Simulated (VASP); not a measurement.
Calculation: PBE GGA, VASP's PBE PAW potentials (set 64) (plane waves; VASP 6.6.1).

The input files of a VASP run:

POSCAR:
```
Zn35O36
1
    4.9323206922    -8.5430313976     0.0000000000
    4.9323206922     8.5430313976     0.0000000000
    0.0000000000     0.0000000000    10.5847753715
Zn O
35 36
Direct
  0.2222220000   0.1111110000   0.2500000000
  0.1111110000   0.2222220000   0.0000000000
  0.2222220000   0.1111110000   0.7500000000
  0.1111110000   0.2222220000   0.5000000000
  0.2222220000   0.4444440000   0.2500000000
  0.1111110000   0.5555560000   0.0000000000
  0.2222220000   0.4444440000   0.7500000000
  0.1111110000   0.5555560000   0.5000000000
  0.2222220000   0.7777780000   0.2500000000
  0.1111110000   0.8888890000   0.0000000000
  0.2222220000   0.7777780000   0.7500000000
  0.1111110000   0.8888890000   0.5000000000
  0.5555560000   0.1111110000   0.2500000000
  0.4444440000   0.2222220000   0.0000000000
  0.5555560000   0.1111110000   0.7500000000
  0.4444440000   0.2222220000   0.5000000000
  0.5555560000   0.4444440000   0.2500000000
  0.4444440000   0.5555560000   0.0000000000
  0.5555560000   0.4444440000   0.7500000000
  0.5555560000   0.7777780000   0.2500000000
  0.4444440000   0.8888890000   0.0000000000
  0.5555560000   0.7777780000   0.7500000000
  0.4444440000   0.8888890000   0.5000000000
  0.8888890000   0.1111110000   0.2500000000
  0.7777780000   0.2222220000   0.0000000000
  0.8888890000   0.1111110000   0.7500000000
  0.7777780000   0.2222220000   0.5000000000
  0.8888890000   0.4444440000   0.2500000000
  0.7777780000   0.5555560000   0.0000000000
  0.8888890000   0.4444440000   0.7500000000
  0.7777780000   0.5555560000   0.5000000000
  0.8888890000   0.7777780000   0.2500000000
  0.7777780000   0.8888890000   0.0000000000
  0.8888890000   0.7777780000   0.7500000000
  0.7777780000   0.8888890000   0.5000000000
  0.2222220000   0.1111110000   0.4410000000
  0.1111110000   0.2222220000   0.1910000000
  0.2222220000   0.1111110000   0.9410000000
  0.1111110000   0.2222220000   0.6910000000
  0.2230370000   0.4445880000   0.4365480000
  0.1111110000   0.5555560000   0.1910000000
  0.2222220000   0.4444440000   0.9410000000
  0.1111110000   0.5555560000   0.6910000000
  0.2222220000   0.7777780000   0.4410000000
  0.1111110000   0.8888890000   0.1910000000
  0.2222220000   0.7777780000   0.9410000000
  0.1111110000   0.8888890000   0.6910000000
  0.5555560000   0.1111110000   0.4410000000
  0.4444440000   0.2222220000   0.1910000000
  0.5555560000   0.1111110000   0.9410000000
  0.4444440000   0.2222220000   0.6910000000
  0.5520270000   0.4441260000   0.4382520000
  0.4444440000   0.5555560000   0.1910000000
  0.5555560000   0.4444440000   0.9410000000
  0.4435870000   0.5494460000   0.6902590000
  0.5516210000   0.7788250000   0.4364690000
  0.4444440000   0.8888890000   0.1910000000
  0.5555560000   0.7777780000   0.9410000000
  0.4444440000   0.8888890000   0.6910000000
  0.8888890000   0.1111110000   0.4410000000
  0.7777780000   0.2222220000   0.1910000000
  0.8888890000   0.1111110000   0.9410000000
  0.7777780000   0.2222220000   0.6910000000
  0.8888890000   0.4444440000   0.4410000000
  0.7777780000   0.5555560000   0.1910000000
  0.8888890000   0.4444440000   0.9410000000
  0.7777780000   0.5555560000   0.6910000000
  0.8888890000   0.7777780000   0.4410000000
  0.7777780000   0.8888890000   0.1910000000
  0.8888890000   0.7777780000   0.9410000000
  0.7777780000   0.8888890000   0.6910000000
```

File KPOINTS:
```
Automatic mesh
0
Gamma
1 1 1
0 0 0
```

### INCAR
```
SYSTEM = Zn35O36
PREC = Normal; ENCUT = 400; LREAL = Auto
LASPH = .True.; ISYM = 0; NELECT = 638.0
EDIFF = 1E-5; NELM = 100; NELMIN = 4
ALGO = Fast; LMAXMIX = 4
ISMEAR = 0; SIGMA = 0.05
GGA = PE
ISPIN = 2; MAGMOM = 71*0.0282; NUPDOWN = 2
IBRION = 2; NSW = 60; ISIF = 2
EDIFFG = -0.03
LWAVE = .False.; LCHARG = .False.; LORBIT = 10
```

POTCAR, in this order: Zn O (PBE.64 set). Program: vasp_gam.

The resulting files:

OSZICAR:
```
...
RMM:   2    -0.311534086417E+03   -0.40996E-01   -0.44266E-01  1532   0.124E+00    0.463E-01
RMM:   3    -0.311537195820E+03   -0.31094E-02   -0.54017E-02  1533   0.461E-01    0.276E-01
RMM:   4    -0.311537041623E+03    0.15420E-03   -0.66002E-03  1553   0.160E-01    0.239E-01
RMM:   5    -0.311536697283E+03    0.34434E-03   -0.14960E-03  1533   0.752E-02    0.113E-01
RMM:   6    -0.311536666496E+03    0.30787E-04   -0.63846E-04  1525   0.402E-02    0.598E-02
RMM:   7    -0.311536681113E+03   -0.14617E-04   -0.12637E-04  1296   0.198E-02    0.412E-02
RMM:   8    -0.311536678826E+03    0.22874E-05   -0.36197E-05  1036   0.925E-03
   8 F= -.31153668E+03 E0= -.31152252E+03  d E =-.154858E-01  mag=     2.0000
       N       E                     dE             d eps       ncg     rms          rms(c)
DAV:   1    -0.311535199658E+03    0.14815E-02   -0.84700E-01  1728   0.161E+00    0.160E-01
RMM:   2    -0.311537029147E+03   -0.18295E-02   -0.19763E-02  1532   0.263E-01    0.105E-01
RMM:   3    -0.311537165078E+03   -0.13593E-03   -0.24202E-03  1532   0.979E-02    0.657E-02
RMM:   4    -0.311537158003E+03    0.70747E-05   -0.30800E-04  1512   0.347E-02    0.526E-02
RMM:   5    -0.311537138339E+03    0.19665E-04   -0.85080E-05  1245   0.175E-02    0.301E-02
RMM:   6    -0.311537136602E+03    0.17365E-05   -0.30066E-05  1004   0.907E-03
   9 F= -.31153714E+03 E0= -.31152298E+03  d E =-.159436E-01  mag=     2.0000
       N       E                     dE             d eps       ncg     rms          rms(c)
DAV:   1    -0.311531711037E+03    0.54273E-02   -0.65913E+00  1577   0.469E+00    0.419E-01
RMM:   2    -0.311542561820E+03   -0.10851E-01   -0.11931E-01  1532   0.671E-01    0.261E-01
RMM:   3    -0.311543452482E+03   -0.89066E-03   -0.15359E-02  1533   0.244E-01    0.153E-01
RMM:   4    -0.311543401032E+03    0.51450E-04   -0.17938E-03  1545   0.840E-02    0.128E-01
RMM:   5    -0.311543309281E+03    0.91751E-04   -0.41487E-04  1531   0.405E-02    0.597E-02
RMM:   6    -0.311543305140E+03    0.41406E-05   -0.18539E-04  1446   0.221E-02    0.340E-02
RMM:   7    -0.311543308051E+03   -0.29108E-05   -0.33648E-05  1022   0.104E-02
  10 F= -.31154331E+03 E0= -.31152916E+03  d E =-.617145E-02  mag=     2.0000
       N       E                     dE             d eps       ncg     rms          rms(c)
DAV:   1    -0.311541588034E+03    0.17171E-02   -0.11323E+00  1632   0.194E+00    0.180E-01
RMM:   2    -0.311543475851E+03   -0.18878E-02   -0.20809E-02  1532   0.280E-01    0.112E-01
RMM:   3    -0.311543638776E+03   -0.16293E-03   -0.26917E-03  1532   0.102E-01    0.613E-02
RMM:   4    -0.311543631854E+03    0.69214E-05   -0.31173E-04  1507   0.352E-02    0.476E-02
RMM:   5    -0.311543620721E+03    0.11133E-04   -0.77546E-05  1232   0.175E-02    0.207E-02
RMM:   6    -0.311543621120E+03   -0.39850E-06   -0.24846E-05   993   0.868E-03
  11 F= -.31154362E+03 E0= -.31152948E+03  d E =-.648452E-02  mag=     2.0000
       N       E                     dE             d eps       ncg     rms          rms(c)
DAV:   1    -0.311538041511E+03    0.55792E-02   -0.48100E+00  1560   0.403E+00    0.355E-01
RMM:   2    -0.311545806109E+03   -0.77646E-02   -0.83724E-02  1532   0.570E-01    0.220E-01
RMM:   3    -0.311546491917E+03   -0.68581E-03   -0.11084E-02  1534   0.207E-01    0.121E-01
RMM:   4    -0.311546494591E+03   -0.26741E-05   -0.13121E-03  1548   0.725E-02    0.106E-01
RMM:   5    -0.311546454079E+03    0.40512E-04   -0.25467E-04  1489   0.330E-02    0.552E-02
RMM:   6    -0.311546451146E+03    0.29328E-05   -0.12068E-04  1347   0.178E-02    0.274E-02
RMM:   7    -0.311546455351E+03   -0.42053E-05   -0.25792E-05   993   0.897E-03
  12 F= -.31154646E+03 E0= -.31153234E+03  d E =-.283423E-02  mag=     2.0000
       N       E                     dE             d eps       ncg     rms          rms(c)
DAV:   1    -0.311546378232E+03    0.72914E-04   -0.51639E-02  1712   0.417E-01    0.453E-02
RMM:   2    -0.311546465056E+03   -0.86824E-04   -0.95634E-04  1532   0.605E-02    0.283E-02
RMM:   3    -0.311546474418E+03   -0.93617E-05   -0.13277E-04  1363   0.227E-02    0.139E-02
RMM:   4    -0.311546475158E+03   -0.73975E-06   -0.17402E-05   937   0.857E-03
  13 F= -.31154648E+03 E0= -.31153236E+03  d E =-.285404E-02  mag=     2.0000
       N       E                     dE             d eps       ncg     rms          rms(c)
DAV:   1    -0.311545696306E+03    0.77811E-03   -0.11736E+00  1553   0.197E+00    0.183E-01
RMM:   2    -0.311547602427E+03   -0.19061E-02   -0.21079E-02  1532   0.287E-01    0.125E-01
RMM:   3    -0.311547757878E+03   -0.15545E-03   -0.27125E-03  1534   0.102E-01    0.687E-02
RMM:   4    -0.311547748806E+03    0.90722E-05   -0.31786E-04  1535   0.373E-02    0.584E-02
RMM:   5    -0.311547739788E+03    0.90174E-05   -0.80706E-05  1278   0.179E-02
  14 F= -.31154774E+03 E0= -.31153362E+03  d E =-.126463E-02  mag=     2.0000
       N       E                     dE             d eps       ncg     rms          rms(c)
DAV:   1    -0.311547545041E+03    0.20376E-03   -0.12134E-01  1656   0.632E-01    0.668E-02
RMM:   2    -0.311547735395E+03   -0.19035E-03   -0.21389E-03  1532   0.922E-02    0.540E-02
RMM:   3    -0.311547751289E+03   -0.15894E-04   -0.28587E-04  1482   0.329E-02    0.322E-02
RMM:   4    -0.311547750665E+03    0.62447E-06   -0.40164E-05  1041   0.125E-02
  15 F= -.31154775E+03 E0= -.31153363E+03  d E =-.127551E-02  mag=     2.0000
       N       E                     dE             d eps       ncg     rms          rms(c)
DAV:   1    -0.311546767417E+03    0.98387E-03   -0.11548E+00  1569   0.184E+00    0.167E-01
RMM:   2    -0.311548493040E+03   -0.17256E-02   -0.18943E-02  1532   0.246E-01    0.936E-02
RMM:   3    -0.311548673737E+03   -0.18070E-03   -0.25594E-03  1534   0.875E-02    0.566E-02
RMM:   4    -0.311548677658E+03   -0.39203E-05   -0.27632E-04  1503   0.315E-02    0.421E-02
RMM:   5    -0.311548668916E+03    0.87421E-05   -0.70205E-05  1179   0.159E-02
  16 F= -.31154867E+03 E0= -.31153455E+03  d E =-.918251E-03  mag=     2.0000
       N       E                     dE             d eps       ncg     rms          rms(c)
DAV:   1    -0.311545513526E+03    0.31641E-02   -0.19744E+00  1554   0.240E+00    0.222E-01
RMM:   2    -0.311548477280E+03   -0.29638E-02   -0.32520E-02  1532   0.322E-01    0.123E-01
RMM:   3    -0.311548789373E+03   -0.31209E-03   -0.43797E-03  1534   0.115E-01    0.718E-02
RMM:   4    -0.311548798128E+03   -0.87549E-05   -0.48826E-04  1537   0.419E-02    0.584E-02
RMM:   5    -0.311548785648E+03    0.12479E-04   -0.10147E-04  1294   0.196E-02    0.320E-02
RMM:   6    -0.311548786791E+03   -0.11430E-05   -0.43413E-05  1063   0.104E-02
  17 F= -.31154879E+03 E0= -.31153466E+03  d E =-.103613E-02  mag=     2.0000
       N       E                     dE             d eps       ncg     rms          rms(c)
DAV:   1    -0.311548558428E+03    0.22722E-03   -0.20348E-01  1632   0.772E-01    0.651E-02
RMM:   2    -0.311548868430E+03   -0.31000E-03   -0.33627E-03  1532   0.104E-01    0.372E-02
RMM:   3    -0.311548897296E+03   -0.28866E-04   -0.44134E-04  1496   0.367E-02    0.238E-02
RMM:   4    -0.311548897186E+03    0.11036E-06   -0.50255E-05  1052   0.133E-02
  18 F= -.31154890E+03 E0= -.31153477E+03  d E =-.114652E-02  mag=     2.0000
       N       E                     dE             d eps       ncg     rms          rms(c)
DAV:   1    -0.311547264609E+03    0.16327E-02   -0.12376E+00  1553   0.194E+00    0.185E-01
RMM:   2    -0.311549584125E+03   -0.23195E-02   -0.24864E-02  1532   0.290E-01    0.103E-01
RMM:   3    -0.311549811723E+03   -0.22760E-03   -0.33078E-03  1534   0.105E-01    0.626E-02
RMM:   4    -0.311549820765E+03   -0.90418E-05   -0.38829E-04  1526   0.370E-02    0.491E-02
RMM:   5    -0.311549804537E+03    0.16227E-04   -0.82968E-05  1245   0.174E-02    0.244E-02
RMM:   6    -0.311549805000E+03   -0.46333E-06   -0.29238E-05   997   0.905E-03
  19 F= -.31154981E+03 E0= -.31153569E+03  d E =-.907814E-03  mag=     2.0000
```

OUTCAR:
```
------------------------ aborting loop because EDIFF is reached ----------------------------------------
  FORCE on cell =-STRESS in cart. coord.  units (eV):
  Direction    XX          YY          ZZ          XY          YZ          ZX
  --------------------------------------------------------------------------------------
  Total       -4.5540526     -4.0345378     -7.1483205     -0.0057818     -0.0089853     -0.0062209
  in kB       -8.1796304     -7.2465187    -12.8392499     -0.0103848     -0.0161387     -0.0111735
  external PRESSURE =      -9.4217997 kB  Pullay stress =       0.0000000 kB
  volume of cell :      892.02
      direct lattice vectors                 reciprocal lattice vectors
     4.932320692 -8.543031398  0.000000000     0.101372160 -0.058527234  0.000000000
     4.932320692  8.543031398  0.000000000     0.101372160  0.058527234  0.000000000
     0.000000000  0.000000000 10.584775371     0.000000000  0.000000000  0.094475316
  FREE ENERGIE OF THE ION-ELECTRON SYSTEM (eV)
  ---------------------------------------------------
  free  energy   TOTEN  =      -311.5498050005 eV

  energy  without entropy=     -311.5215693205  energy(sigma->0) =     -311.53568716

 total charge

# of ion       s       p       d       tot
------------------------------------------
    1        0.454   0.460   9.892  10.806
    2        0.455   0.465   9.894  10.814
    3        0.453   0.461   9.893  10.807
    4        0.460   0.478   9.889  10.827
    5        0.457   0.466   9.886  10.809
    6        0.455   0.465   9.894  10.814
    7        0.457   0.472   9.894  10.823
    8        0.460   0.477   9.889  10.826
    9        0.454   0.460   9.891  10.805
   10        0.453   0.459   9.892  10.804
   11        0.453   0.460   9.893  10.806
   12        0.454   0.463   9.892  10.810
   13        0.452   0.455   9.889  10.796
   14        0.455   0.465   9.894  10.814
   15        0.453   0.461   9.893  10.807
   16        0.460   0.477   9.889  10.826
   17        0.457   0.466   9.886  10.809
   18        0.446   0.447   9.890  10.783
   19        0.457   0.472   9.894  10.824
   20        0.457   0.466   9.886  10.809
   21        0.455   0.465   9.894  10.814
   22        0.457   0.472   9.895  10.824
   23        0.460   0.477   9.889  10.826
   24        0.452   0.455   9.889  10.796
   25        0.453   0.457   9.892  10.802
   26        0.453   0.461   9.893  10.808
   27        0.451   0.454   9.886  10.791
   28        0.452   0.455   9.889  10.796
   29        0.455   0.465   9.894  10.813
   30        0.453   0.461   9.893  10.807
   31        0.460   0.477   9.889  10.826
   32        0.454   0.460   9.891  10.805
   33        0.455   0.465   9.894  10.814
   34        0.453   0.460   9.893  10.806
   35        0.460   0.478   9.889  10.827
   36        1.577   3.460   0.000   5.037
   37        1.578   3.458   0.000   5.036
   38        1.577   3.460   0.000   5.037
   39        1.576   3.462   0.000   5.038
   40        1.581   3.438   0.000   5.020
   41        1.578   3.458   0.000   5.036
   42        1.578   3.461   0.000   5.039
   43        1.576   3.462   0.000   5.038
   44        1.577   3.460   0.000   5.037
   45        1.578   3.459   0.000   5.037
   46        1.577   3.460   0.000   5.037
   47        1.577   3.460   0.000   5.037
   48        1.581   3.449   0.000   5.029
   49        1.578   3.459   0.000   5.036
   50        1.577   3.461   0.000   5.038
   51        1.576   3.462   0.000   5.038
   52        1.581   3.439   0.000   5.021
   53        1.577   3.452   0.000   5.030
   54        1.578   3.461   0.000   5.039
   55        1.575   3.470   0.000   5.044
   56        1.581   3.439   0.000   5.020
   57        1.578   3.458   0.000   5.036
   58        1.578   3.461   0.000   5.039
   59        1.576   3.462   0.000   5.038
   60        1.581   3.449   0.000   5.030
   61        1.577   3.456   0.000   5.034
   62        1.577   3.461   0.000   5.038
   63        1.577   3.460   0.000   5.037
   64        1.581   3.449   0.000   5.030
   65        1.578   3.458   0.000   5.036
   66        1.577   3.461   0.000   5.038
   67        1.576   3.462   0.000   5.038
   68        1.576   3.461   0.000   5.037
   69        1.578   3.458   0.000   5.036
   70        1.577   3.460   0.000   5.037
   71        1.576   3.462   0.000   5.038
--------------------------------------------------
tot         72.723 140.731 346.190 559.644

 magnetization (x)

# of ion       s       p       d       tot
------------------------------------------
    1        0.009   0.000   0.002   0.011
    2        0.008   0.000   0.001   0.010
    3        0.010   0.000   0.001   0.011
    4        0.005  -0.000   0.016   0.021
    5        0.007  -0.001   0.012   0.018
    6        0.008   0.000   0.001   0.010
    7        0.007   0.001   0.005   0.013
    8        0.005  -0.000   0.016   0.020
    9        0.009   0.000   0.002   0.011
   10        0.010   0.000   0.000   0.010
...
```
(Selected blocks of OUTCAR.)

### CONTCAR
```
Zn35O36
   1.00000000000000
     4.9323206922000002   -8.5430313976000001    0.0000000000000000
     4.9323206922000002    8.5430313976000001    0.0000000000000000
     0.0000000000000000    0.0000000000000000   10.5847753714999993
  Zn              O
    35    36
Direct
     0.2225072737192676    0.1118033055112943    0.2511298171128451
     0.1109267642886672    0.2223755937737213    0.0008286473816702
     0.2224298079184623    0.1116681763932477    0.7507708723804798
     0.1141687223449549    0.2257502908034682    0.5003981674281704
     0.2258307373038738    0.4462089566797519    0.2519207977781475
     0.1109792165368775    0.5549740607966390    0.0008093363632134
     0.2244177052197845    0.4453692705629017    0.7469167894965429
     0.1143522626419856    0.5551743708980760    0.5004474802196399
     0.2224588065810527    0.7774068216379121    0.2510543870447188
     0.1110941797637327    0.8887639528252689    0.0015978569004327
     0.2225224813590618    0.7772806621773755    0.7508052586292436
     0.1110042241158087    0.8888655092489534    0.5016348431956648
     0.5542422194300052    0.1105173049567223    0.2524089056235839
     0.4447524647214992    0.2224069140603783    0.0008915164020269
     0.5557431039769279    0.1111565467169255    0.7505912889306253
     0.4446039425716984    0.2259185169101874    0.5004218707518929
     0.5535940910979107    0.4462696077892291    0.2519440692775315
     0.4443391796889269    0.5555101535068564    0.9915669173407647
     0.5543596274520846    0.4454600267666491    0.7470873023069581
     0.5535185285930517    0.7740324990811718    0.2518292323834450
     0.4448690867111343    0.8889264094410345    0.0006852804557644
     0.5542739935461852    0.7752000947809274    0.7468246630829406
     0.4447005197891225    0.8854865389320704    0.5004338504503297
     0.8893245325075007    0.1105239168719664    0.2523958063825106
     0.7777012891245952    0.2221259665776451    0.0022181642777647
     0.8885595052194251    0.1110932022718692    0.7505695592100081
     0.7776942076043100    0.2222616420670887    0.4983657953302252
     0.8894002629804341    0.4456496066255117    0.2524623128349583
     0.7773743666443497    0.5550287780173251    0.0008633416074603
     0.8886342875475561    0.4440215979130946    0.7505762684124534
     0.7739488171223639    0.5552823987119057    0.5004023508155901
     0.8881468485917834    0.7774523774437496    0.2511601742934461
     0.7773322695660925    0.8889131540641125    0.0008023013392966
     0.8880497858048227    0.7773686433218603    0.7508256312199493
     0.7740144171402682    0.8855130054379253    0.5003937885473912
     0.2216256520026009    0.1102250522739702    0.4409397771434631
     0.1107553101768144    0.2212166101436406    0.1894968961095871
     0.2219627642513823    0.1105790464698111    0.9403058102081850
     0.1100628716147534    0.2208310880446281    0.6902980856436917
     0.2011253956858141    0.4338506327685160    0.4331521586313782
     0.1108003388806916    0.5562229416770218    0.1894777251776517
     0.2184413272414867    0.4423931575118663    0.9404687816501717
     0.1101784998952351    0.5557102248384669    0.6903574855676264
     0.2216864591065918    0.7781395032180082    0.4408838630136157
     0.1110428778688273    0.8889076332262391    0.1911668353737016
     0.2219823452854911    0.7778273130242758    0.9403490506218514
     0.1110130097428972    0.8887323089966721    0.6911616295674817
     0.5539881921245039    0.1103539654380877    0.4415694472652206
     0.4435986745146986    0.2212840775241200    0.1895319157573740
     0.5561397995757685    0.1113801018528784    0.9401485576241584
     0.4439619495719419    0.2209370864496796    0.6903238817046577
     0.5658893820233339    0.4340017063399738    0.4331521652069554
     0.4443007625271888    0.5555221077369865    0.1839025270513849
     0.5572636261548186    0.4425174648774216    0.9406141466389476
     0.4443536188452332    0.5553557367123242    0.7133887901538022
     0.5659104053447741    0.7987109587946555    0.4331008664762556
     0.4436159999143633    0.8891220526431290    0.1893641046368699
     0.5573419760356710    0.7813165621037576    0.9403843162299242
     0.4440707202926644    0.8896186798095630    0.6903810367660500
     0.8894042126916818    0.1103387173351276    0.4415501998073444
     0.7776578281527300    0.2222616544058595    0.1919973927558567
     0.8884911820924298    0.1113323060171151    0.9401333254586959
     0.7776194062585573    0.2220905578774434    0.6891530037456989
     0.8895248764541636    0.4459331287921792    0.4416039010799450
     0.7786196928621253    0.5562864493689063    0.1895494985087175
     0.8885224551496085    0.4437317424834051    0.9401699556668471
     0.7788627898832968    0.5557955202629750    0.6903435069881868
     0.8897040072315014    0.7782578443737926    0.4409630446958807
     0.7786011255037739    0.8891160670289092    0.1894786890437163
     0.8892512089878938    0.7779167862989440    0.9403576511837889
     0.7788097268291118    0.8896303397048378    0.6902733316377103
```

At this cut-off the stress carries a Pulay error, which pulls relaxed volumes low. The cell is charged, with a uniform compensating background. The supercell is sampled at Γ alone, which is coarse: total energies, pressure and levels can be off, energies of defects by several tenths of an eV.

The cell is a supercell with a defect, built from ZnO (wurtzite): vac_Zn, charge -2. NUPDOWN = 2 holds it in a triplet, which is an excited state: at this charge the oxygen 2p states can all be filled, and the ground state is a closed-shell singlet. The energy and the relaxed positions are those of the triplet.
